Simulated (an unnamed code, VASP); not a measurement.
# Cross-check of Y2CO2 between VASP and the unnamed code, part 2 of 3

One calculation is typed for both programs; each brings its own data sets. How far apart do they land? The cell is taken from a series of runs on this material, whose earlier steps may have relaxed, scaled, displaced or heated it; both programs get it as it stands.

VASP 6.6.1 and the unnamed code.

So far: The starting structure; VASP: zone-centre phonons, PBEsol.

### Step 2. VASP: zone-centre phonons, PBEsol (continued)

Level of this step: PBEsol; plane waves and PAW (C, Y_sv, O) (VASP).

OUTCAR, selected parts (step 2):

```text
ion  position               nearest neighbor table
   1  0.000  0.000  0.297-   2 2.67   3 2.67   2 2.67   3 2.67   2 2.67   3 2.67
   2  0.333  0.667  0.349-   4 2.15   4 2.15   4 2.15   1 2.67   1 2.67   1 2.67   3 4.04   3 4.04
                             3 4.04
   3  0.667  0.333  0.245-   5 2.15   5 2.15   5 2.15   1 2.67   1 2.67   1 2.67   2 4.04   2 4.04
                             2 4.04
   4  0.667  0.333  0.371-   2 2.15   2 2.15   2 2.15
   5  0.333  0.667  0.223-   3 2.15   3 2.15   3 2.15

  LATTYP: Found a hexagonal cell.
 ALAT       =     3.4919716954
 C/A-ratio  =     9.6523657464

 Subroutine GETGRP returns: Found 12 space group operations
 (whereof  6 operations were pure point group operations)

The static configuration has the point symmetry C_3v.
 The point group associated with its full space group is D_3d.

 Found     19 irreducible k-points:

   k-points           NKPTS =     19   k-points in BZ     NKDIM =     19   number of bands    NBANDS=     25

   dimension x,y,z NGX =    28 NGY =   28 NGZ =  270
   dimension x,y,z NGXF=    56 NGYF=   56 NGZF=  540

   ENCUT  =  600.0 eV  44.10 Ry    6.64 a.u.   6.97  6.97 67.32*2*pi/ulx,y,z

   NELECT =      38.0000    total number of electrons

 k-points in reciprocal lattice and weights: Automatic mesh
   0.00000000  0.00000000  0.00000000       0.007
   0.08333333  0.00000000  0.00000000       0.042
   0.16666667  0.00000000  0.00000000       0.042
   0.25000000  0.00000000  0.00000000       0.042
   0.33333333  0.00000000  0.00000000       0.042
   0.41666667  0.00000000  0.00000000       0.042
   0.50000000  0.00000000  0.00000000       0.021
   0.08333333  0.08333333  0.00000000       0.042
   0.16666667  0.08333333  0.00000000       0.083
[...]
0.33333333  0.25000000  0.00000000       0.083
   0.33333333  0.33333333  0.00000000       0.014

 average (electrostatic) potential at core
       1 -58.2421       2 -42.1905       3 -42.1905       4 -77.8209       5 -77.8209

  Total       -0.0369977     -0.0369977     -0.1015388      0.0000000     -0.0000000      0.0000000
  in kB       -0.1665361     -0.1665361     -0.4570526      0.0000000     -0.0000000      0.0000000
  external PRESSURE =      -0.2633749 kB  Pullay stress =       0.0000000 kB

  energy-cutoff  :      600.00
  volume of cell :      355.94
      direct lattice vectors                 reciprocal lattice vectors
     3.491971695  0.000000000  0.000000000     0.286371164  0.165336469  0.000000000
    -1.745985848  3.024136197  0.000000000     0.000000000  0.330672938  0.000000000
     0.000000000  0.000000000 33.705787980     0.000000000  0.000000000  0.029668495

 POSITION                                       TOTAL-FORCE (eV/Angst)
 -----------------------------------------------------------------------------------
      0.00000      0.00000     10.00000         0.000000     -0.000000      0.000000
     -0.00000      2.01609     11.74769         0.000000      0.000000     -0.007334
      1.74599      1.00805      8.25231         0.000000     -0.000000      0.007334
      1.74599      1.00805     12.49268        -0.000000      0.000000      0.003163
     -0.00000      2.01609      7.50732        -0.000000     -0.000000     -0.003163
 -----------------------------------------------------------------------------------
    total drift:                                0.000000      0.000000     -0.000076

 Eigenvectors and eigenvalues of the dynamical matrix
 ----------------------------------------------------

   1 f  =   13.432922 THz    84.401539 2PiTHz  448.074054 cm-1    55.554077 meV
             X         Y         Z           dx          dy          dz
      0.000000  0.000000 10.000000     0.126869   -0.000002   -0.000000
     -0.000000  2.016091 11.747687     0.254834   -0.000004    0.000000
      1.745986  1.008045  8.252313     0.254834   -0.000004    0.000000
      1.745986  1.008045 12.492684    -0.653461    0.000011    0.000000
     -0.000000  2.016091  7.507316    -0.653461    0.000011    0.000000

   2 f  =   13.432922 THz    84.401539 2PiTHz  448.074054 cm-1    55.554077 meV
             X         Y         Z           dx          dy          dz
      0.000000  0.000000 10.000000    -0.000002   -0.126869    0.000000
     -0.000000  2.016091 11.747687    -0.000004   -0.254834    0.000000
      1.745986  1.008045  8.252313    -0.000004   -0.254834    0.000000
      1.745986  1.008045 12.492684     0.000011    0.653461   -0.000000
     -0.000000  2.016091  7.507316     0.000011    0.653461   -0.000000

   3 f  =   13.078770 THz    82.176336 2PiTHz  436.260812 cm-1    54.089423 meV
             X         Y         Z           dx          dy          dz
      0.000000  0.000000 10.000000     0.000000    0.000000    0.711366
     -0.000000  2.016091 11.747687     0.000000    0.000000    0.076828
      1.745986  1.008045  8.252313    -0.000000   -0.000000    0.076828
      1.745986  1.008045 12.492684    -0.000000   -0.000000   -0.490996
     -0.000000  2.016091  7.507316     0.000000    0.000000   -0.490996

   4 f  =   13.009125 THz    81.738741 2PiTHz  433.937689 cm-1    53.801392 meV
             X         Y         Z           dx          dy          dz
      0.000000  0.000000 10.000000     0.000000    0.000000   -0.000000
     -0.000000  2.016091 11.747687     0.265336    0.000005   -0.000000
      1.745986  1.008045  8.252313    -0.265336   -0.000005   -0.000000
      1.745986  1.008045 12.492684    -0.655436   -0.000011    0.000000
     -0.000000  2.016091  7.507316     0.655436    0.000011    0.000000

   5 f  =   13.009125 THz    81.738741 2PiTHz  433.937689 cm-1    53.801392 meV
             X         Y         Z           dx          dy          dz
      0.000000  0.000000 10.000000    -0.000000   -0.000000    0.000000
     -0.000000  2.016091 11.747687     0.000005   -0.265336    0.000000
      1.745986  1.008045  8.252313    -0.000005    0.265336   -0.000000
      1.745986  1.008045 12.492684    -0.000011    0.655436   -0.000000
     -0.000000  2.016091  7.507316     0.000011   -0.655436   -0.000000

   6 f  =   12.606524 THz    79.209128 2PiTHz  420.508384 cm-1    52.136371 meV
             X         Y         Z           dx          dy          dz
      0.000000  0.000000 10.000000    -0.000000    0.000000   -0.000000
     -0.000000  2.016091 11.747687     0.000000    0.000000    0.261477
      1.745986  1.008045  8.252313    -0.000000   -0.000000   -0.261477
      1.745986  1.008045 12.492684    -0.000000   -0.000000   -0.656985
     -0.000000  2.016091  7.507316     0.000000    0.000000    0.656985

   7 f  =   12.088162 THz    75.952161 2PiTHz  403.217676 cm-1    49.992598 meV
             X         Y         Z           dx          dy          dz
      0.000000  0.000000 10.000000    -0.000000    0.000000   -0.662661
     -0.000000  2.016091 11.747687     0.000000    0.000000    0.306090
      1.745986  1.008045  8.252313    -0.000000   -0.000000    0.306090
      1.745986  1.008045 12.492684    -0.000000   -0.000000   -0.432145
     -0.000000  2.016091  7.507316     0.000000    0.000000   -0.432145

   8 f  =    8.402199 THz    52.792571 2PiTHz  280.267181 cm-1    34.748686 meV
             X         Y         Z           dx          dy          dz
      0.000000  0.000000 10.000000    -0.963888    0.000018    0.000000
     -0.000000  2.016091 11.747687     0.187182   -0.000003   -0.000000
      1.745986  1.008045  8.252313     0.187182   -0.000003    0.000000
      1.745986  1.008045 12.492684    -0.020572    0.000000    0.000000
     -0.000000  2.016091  7.507316    -0.020572    0.000000    0.000000

   9 f  =    8.402199 THz    52.792571 2PiTHz  280.267181 cm-1    34.748686 meV
             X         Y         Z           dx          dy          dz
      0.000000  0.000000 10.000000     0.000018    0.963888    0.000000
     -0.000000  2.016091 11.747687    -0.000003   -0.187182   -0.000000
      1.745986  1.008045  8.252313    -0.000003   -0.187182    0.000000
      1.745986  1.008045 12.492684     0.000000    0.020572    0.000000
     -0.000000  2.016091  7.507316     0.000000    0.020572    0.000000

  10 f  =    3.145517 THz    19.763865 2PiTHz  104.923148 cm-1    13.008807 meV
             X         Y         Z           dx          dy          dz
      0.000000  0.000000 10.000000    -0.000000    0.000000    0.000000
     -0.000000  2.016091 11.747687     0.000000   -0.000000   -0.656985
      1.745986  1.008045  8.252313    -0.000000    0.000000    0.656985
      1.745986  1.008045 12.492684     0.000000   -0.000000   -0.261477
     -0.000000  2.016091  7.507316    -0.000000    0.000000    0.261477

  11 f  =    1.940369 THz    12.191700 2PiTHz   64.723753 cm-1     8.024719 meV
             X         Y         Z           dx          dy          dz
      0.000000  0.000000 10.000000    -0.000000   -0.000000    0.000000
     -0.000000  2.016091 11.747687     0.655436   -0.000198    0.000000
      1.745986  1.008045  8.252313    -0.655436    0.000198    0.000000
      1.745986  1.008045 12.492684     0.265336   -0.000080    0.000000
     -0.000000  2.016091  7.507316    -0.265336    0.000080    0.000000

  12 f  =    1.940369 THz    12.191700 2PiTHz   64.723753 cm-1     8.024719 meV
             X         Y         Z           dx          dy          dz
      0.000000  0.000000 10.000000     0.000000    0.000000    0.000000
     -0.000000  2.016091 11.747687    -0.000198   -0.655436    0.000000
      1.745986  1.008045  8.252313     0.000198    0.655436    0.000000
      1.745986  1.008045 12.492684    -0.000080   -0.265336    0.000000
     -0.000000  2.016091  7.507316     0.000080    0.265336    0.000000

  13 f/i=    0.019294 THz     0.121225 2PiTHz    0.643564 cm-1     0.079792 meV
             X         Y         Z           dx          dy          dz
      0.000000  0.000000 10.000000     0.000000   -0.000000   -0.234177
     -0.000000  2.016091 11.747687     0.000000   -0.000000   -0.632777
      1.745986  1.008045  8.252313     0.000000   -0.000000   -0.632777
      1.745986  1.008045 12.492684     0.000000   -0.000000   -0.268653
     -0.000000  2.016091  7.507316     0.000000   -0.000000   -0.268653

  14 f/i=    0.021179 THz     0.133069 2PiTHz    0.706444 cm-1     0.087588 meV
             X         Y         Z           dx          dy          dz
      0.000000  0.000000 10.000000     0.024229   -0.232890    0.000000
     -0.000000  2.016091 11.747687     0.065446   -0.629078    0.000000
      1.745986  1.008045  8.252313     0.065446   -0.629078    0.000000
      1.745986  1.008045 12.492684     0.027874   -0.267933    0.000000
     -0.000000  2.016091  7.507316     0.027874   -0.267933    0.000000

  15 f/i=    0.021179 THz     0.133069 2PiTHz    0.706444 cm-1     0.087588 meV
             X         Y         Z           dx          dy          dz
      0.000000  0.000000 10.000000    -0.232890   -0.024229   -0.000000
     -0.000000  2.016091 11.747687    -0.629078   -0.065446   -0.000000
      1.745986  1.008045  8.252313    -0.629078   -0.065446   -0.000000
      1.745986  1.008045 12.492684    -0.267933   -0.027874   -0.000000
     -0.000000  2.016091  7.507316    -0.267933   -0.027874   -0.000000

 ELASTIC MODULI CONTR FROM IONIC RELAXATION (kBar)
 Direction    XX          YY          ZZ          XY          YZ          ZX
 --------------------------------------------------------------------------------
 XX        -188.4295    -59.2906   -139.2573      0.0000     69.0039     -0.0000
 YY         -59.2906   -188.4295   -139.2573     -0.0000    -69.0039      0.0000
 ZZ        -139.2573   -139.2573   -190.0650      0.0000     -0.0000     -0.0000
 XY           0.0000     -0.0000      0.0000    -64.5695     -0.0000     73.2205
 YZ          69.0039    -69.0039     -0.0000     -0.0000   -104.1015      0.0000
 ZX          -0.0000      0.0000     -0.0000     73.2205      0.0000   -124.0931
 --------------------------------------------------------------------------------
```

(Continued in part 3 of 3.)

[Lines on the potential files, build, host, timing and source positions are cut from VASP's logs without a mark.]

[Logs are printed without paths, hosts, clocks, repeated set-up lines and the standing remarks that a program may print on its own settings, such as how far it seeks lower states.]

[Hosts, paths, dates, database ids (printed as entryN), source tags and the programs' standing remarks are cut or masked in the printed files.]

[VASP runs that did not converge can be left out without a line of their own.]
